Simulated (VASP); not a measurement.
All values below come from PBE GGA, VASP's PBE PAW potentials (set 64) (plane waves; VASP 6.6.1).

Input for VASP

**POSCAR**
```
Eu
1
   -1.7690180915     1.7690180915     1.7690180915
    1.7690180915    -1.7690180915     1.7690180915
    1.7690180915     1.7690180915    -1.7690180915
Eu
1
Direct
  0.0000000000   0.0000000000   0.0000000000
```

**INCAR**
```
SYSTEM = Eu
PREC = Accurate
ENCUT = 480
EDIFF = 1E-7
NELM = 100
ALGO = Normal
LREAL = .FALSE.
LASPH = .TRUE.
ISMEAR = 1
SIGMA = 0.1
GGA = PE
LMAXMIX = 6
LWAVE = .FALSE.
LCHARG = .FALSE.
ISIF = 3
IBRION = 2
NSW = 40
EDIFFG = -0.01
PSTRESS = 200
```

File KPOINTS:
```
Automatic
0
G
 10 10 10
0 0 0
```

POTCAR, in this order: Eu_2 (PBE.64 set). Program: vasp_std.

The 4f electrons are frozen in the core of the lanthanide potential, so the 4f levels and their magnetism are missing.

Task: What does the run give for the energy per atom (σ→0), pressure, band gap (on the k-mesh)?

Result: 
```
Quantity                                                    Result
------------------------  ----------------------------------------
energy per atom (σ→0)                               -0.923 eV/atom
band gap (on the k-mesh)  none (metal, semimetal or under 0.01 eV)
pressure                                                 19.93 GPa
```

File OSZICAR:
```
...
DAV:   7    -0.922583857297E+00   -0.30516E-01   -0.39925E-02  1064   0.254E+00    0.399E-01
DAV:   8    -0.923006603061E+00   -0.42275E-03   -0.95075E-04  1024   0.266E-01    0.978E-02
DAV:   9    -0.923001723399E+00    0.48797E-05   -0.36899E-05  1136   0.599E-02    0.121E-02
DAV:  10    -0.922997845929E+00    0.38775E-05   -0.39442E-06  1072   0.223E-02    0.311E-03
DAV:  11    -0.922998029400E+00   -0.18347E-06   -0.81996E-08   608   0.316E-03    0.126E-03
DAV:  12    -0.922998136031E+00   -0.10663E-06   -0.20718E-08   504   0.218E-03    0.464E-05
DAV:  13    -0.922998128732E+00    0.72986E-08   -0.22791E-09   448   0.650E-04
   1 F= 0.18412449E+01 E0= 0.18415435E+01  d E =0.184124E+01
```

The crystal is elemental Eu, held in the bcc structure by symmetry; real Eu has already left bcc for another phase at this pressure. It was relaxed first under an external pressure of 20 GPa. With PSTRESS set, F and E0 in the last line of OSZICAR include the pressure–volume term, so they differ from the energy in the table.
